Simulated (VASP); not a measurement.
A convergence study with VASP on Ni3Fe (L1_2): a few settings are varied, all else stays as given below, so the limit is that of these other settings. The cell's lengths are 1 % over those of the tabulated start and one atom is moved, so it is off equilibrium.

```
FeNi3
1.0
    3.58550     0.00000     0.00000
    0.00000     3.58550     0.00000
    0.00000     0.00000     3.58550
Fe Ni
1 3
Cartesian
  0.00000   0.00000   0.00000
  0.00000   1.79275   1.79275
  1.79275   0.00000   1.79275
  1.85335   1.79275   0.00000
```
Starting moments (μB, in the order of the record's atoms Fe Ni Ni Ni): 3.0 0.7 0.7 0.7.

Level of theory: PBE GGA, VASP's PBE PAW potentials (set 64) (plane waves; VASP). The last row used: 700 eV cut-off, 8×8×8 Γ-centred mesh, first-order Methfessel-Paxton smearing of 0.10 eV, potentials Fe_sv Ni.

Energies of different potentials or hybrids have different zeros.

| setting | E (eV/atom) | pressure (GPa) | largest force (eV/Å) | moment (μB) | plane waves |
|---|---|---|---|---|---|
| ENCUT = 300, POTCAR Fe Ni | -6.2471 | -6.23 | 0.415 | 4.923 | 556 |
| ENCUT = 400, POTCAR Fe Ni | -6.2382 | -6.44 | 0.417 | 4.916 | 860 |
| ENCUT = 520, POTCAR Fe Ni | -6.2374 | -5.89 | 0.418 | 4.914 | 1260 |
| ENCUT = 700, POTCAR Fe Ni | [?] | [?] | 0.418 | 4.913 | 1964 |
| ENCUT = 900, POTCAR Fe Ni | -6.2369 | -5.91 | 0.418 | 4.913 | 2872 |
| ENCUT = 300, POTCAR Fe_pv Ni | -6.2534 | -6.98 | 0.418 | 4.925 | 556 |
| ENCUT = 400, POTCAR Fe_pv Ni | -6.2471 | -6.62 | 0.420 | 4.920 | 860 |
| ENCUT = 520, POTCAR Fe_pv Ni | -6.2461 | -5.86 | 0.421 | 4.917 | 1260 |
| ENCUT = 700, POTCAR Fe_pv Ni | [?] | [?] | 0.422 | 4.917 | 1964 |
| ENCUT = 900, POTCAR Fe_pv Ni | -6.2459 | -5.83 | 0.421 | 4.917 | 2872 |
| ENCUT = 300, POTCAR Fe_sv Ni | -5.9285 | -97.73 | 0.428 | 4.905 | 556 |
| ENCUT = 400, POTCAR Fe_sv Ni | -6.2655 | -8.53 | 0.423 | 4.928 | 860 |
| ENCUT = 520, POTCAR Fe_sv Ni | -6.2669 | -6.61 | 0.423 | 4.927 | 1260 |
| ENCUT = 700, POTCAR Fe_sv Ni | -6.2679 | -6.14 | 0.422 | 4.927 | 1964 |

### Question
Complete the blanks.

### Answer

- ENCUT = 700, POTCAR Fe_pv Ni, E (eV/atom): -6.2458
- ENCUT = 700, POTCAR Fe_pv Ni, pressure (GPa): -5.88
- ENCUT = 700, POTCAR Fe Ni, E (eV/atom): -6.2370
- ENCUT = 700, POTCAR Fe Ni, pressure (GPa): -5.92

Left out are rungs that failed or repeat a setting and relaxations that didn't move; long series are thinned to 24 rows.

The compound is Ni3Fe in the L1_2 structure. The cell was not relaxed at this level, it is distorted from the ideal structure. The spin order is the one that the start imposed; others were not tried in this run.
